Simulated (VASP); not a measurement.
These are PBE GGA, VASP's PBE PAW potentials (set 64) (plane waves; VASP) values and carry that method's errors.

A VASP calculation is set up with these files.

**POSCAR**
```
K(110) slab
1
    4.5726140000     0.0000000000     0.0000000000
   -1.5242050000     4.3111020000     0.0000000000
    0.0000000000     0.0000000000    29.9340950000
K
4
Direct
  0.7500000000   0.2500000000   0.3129874066
  0.2500000000   0.7500000000   0.4374318701
  0.7500000000   0.2500000000   0.5625681299
  0.2500000000   0.7500000000   0.6870125934
```

KPOINTS:
```
Automatic mesh
0
Gamma
7 7 1
0 0 0
```

**INCAR**
```
! general
SYSTEM = K(110) slab
PREC   = Normal
ENCUT  = 400
LREAL  = .FALSE.
LASPH  = .TRUE.   ! aspherical one-centre terms

! electronic loop
EDIFF  = 1E-6
NELM   = 100
NELMIN = 4
ALGO   = Normal

! smearing
ISMEAR = 1
SIGMA  = 0.1

! functional
GGA    = PE

! output
LWAVE  = .FALSE.
LCHARG = .FALSE.
LORBIT = 11   ! lm-projected
LVHAR  = .TRUE.

! other
LDIPOL = .TRUE.
IDIPOL = 3
DIPOL  = 0.5 0.5 0.5
```

POTCAR, in this order: K_sv (PBE.64 set). Program: vasp_std. Read from the step before: WAVECAR.

What VASP printed:

File OSZICAR:
```
       N       E                     dE             d eps       ncg     rms          rms(c)
DAV:   1    -0.393062020598E+01   -0.39306E+01   -0.52568E-05   746   0.422E-02    0.649E-03
DAV:   2    -0.393061689218E+01    0.33138E-05   -0.13025E-05   636   0.169E-02    0.258E-03
DAV:   3    -0.393061615955E+01    0.73263E-06   -0.30411E-06   532   0.932E-03    0.722E-04
DAV:   4    -0.393061611093E+01    0.48623E-07   -0.36584E-07   418   0.386E-03
   1 F= -.39306161E+01 E0= -.39300801E+01  d E =-.160801E-02
```

### OUTCAR
```
------------------------ aborting loop because EDIFF is reached ----------------------------------------
  FORCE on cell =-STRESS in cart. coord.  units (eV):
  Direction    XX          YY          ZZ          XY          YZ          ZX
  --------------------------------------------------------------------------------------
  Total       -0.1172890     -0.2797543     -0.0283540     -0.2297606      0.0000000      0.0000000
  in kB       -0.3184556     -0.7595711     -0.0769850     -0.6238312      0.0000000      0.0000000
  external PRESSURE =      -0.3850039 kB  Pullay stress =       0.0000000 kB
  volume of cell :      590.09
      direct lattice vectors                 reciprocal lattice vectors
     4.572614000  0.000000000  0.000000000     0.218693290  0.077319768  0.000000000
    -1.524205000  4.311102000  0.000000000     0.000000000  0.231959253  0.000000000
     0.000000000  0.000000000 29.934095000     0.000000000  0.000000000  0.033406722
 POSITION                                       TOTAL-FORCE (eV/Angst)
 -----------------------------------------------------------------------------------
      3.04841      1.07778      9.36899        -0.000000     -0.000000      0.009583
     -0.00000      3.23333     13.09413        -0.000000     -0.000000     -0.026965
      3.04841      1.07778     16.83997         0.000000      0.000000      0.026965
     -0.00000      3.23333     20.56510        -0.000000      0.000000     -0.009583
 -----------------------------------------------------------------------------------
    total drift:                                0.000000     -0.000000      0.000000
  FREE ENERGIE OF THE ION-ELECTRON SYSTEM (eV)
  ---------------------------------------------------
  free  energy   TOTEN  =        -3.9306161109 eV

  energy  without entropy=       -3.9290080978  energy(sigma->0) =       -3.93008011

 total charge

# of ion       s       p       d       tot
------------------------------------------
    1        1.982   5.548   0.004   7.534
    2        1.980   5.552   0.005   7.537
    3        1.980   5.552   0.005   7.537
    4        1.982   5.548   0.004   7.534
--------------------------------------------------
tot          7.923  22.200   0.018  30.142
```
(Selected blocks of OUTCAR.)

File OUTCAR:
```
 val. band max:       -1.2518646149   @ k =  -0.1429   0.1429   0.0000

 cond. band min:      -1.1959191207   @ k =  -0.4286   0.4286   0.0000


 Fermi energy:        -1.2418560157

 k-point     1 :       0.0000    0.0000    0.0000
  band No.  band energies     occupation
      1     -33.5203      2.00000
      2     -33.5203      2.00000
      3     -33.3573      2.00000
      4     -33.3553      2.00000
      5     -17.0172      2.00000
      6     -17.0169      2.00000
      7     -16.9704      2.00000
      8     -16.9704      2.00000
      9     -16.9646      2.00000
     10     -16.9646      2.00000
     11     -16.8531      2.00000
     12     -16.8257      2.00000
     13     -16.8202      2.00000
     14     -16.8146      2.00000
     15     -16.8082      2.00000
     16     -16.8082      2.00000
     17      -3.2501      2.00000
     18      -2.8653      2.00000
     19      -2.2650      2.00000
     20      -1.4842      2.00324
     21      -0.5604     -0.00000
     22       0.0466     -0.00000

 k-point     2 :       0.1429    0.0000    0.0000
  band No.  band energies     occupation
      1     -33.5199      2.00000
      2     -33.5199      2.00000
      3     -33.3568      2.00000
      4     -33.3550      2.00000
      5     -17.0159      2.00000
      6     -17.0158      2.00000
      7     -16.9774      2.00000
      8     -16.9774      2.00000
      9     -16.9672      2.00000
     10     -16.9672      2.00000
     11     -16.8515      2.00000
     12     -16.8325      2.00000
     13     -16.8208      2.00000
     14     -16.8187      2.00000
     15     -16.8123      2.00000
     16     -16.8110      2.00000
     17      -3.0620      2.00000
     18      -2.6807      2.00000
     19      -2.0853      2.00000
     20      -1.3080      1.89158
     21      -0.4444     -0.00000
     22       0.1935     -0.00000

 k-point     3 :       0.2857    0.0000    0.0000
  band No.  band energies     occupation
      1     -33.5190      2.00000
...
```

The cell is a thin slab with vacuum, built from K (bcc): (110) face.
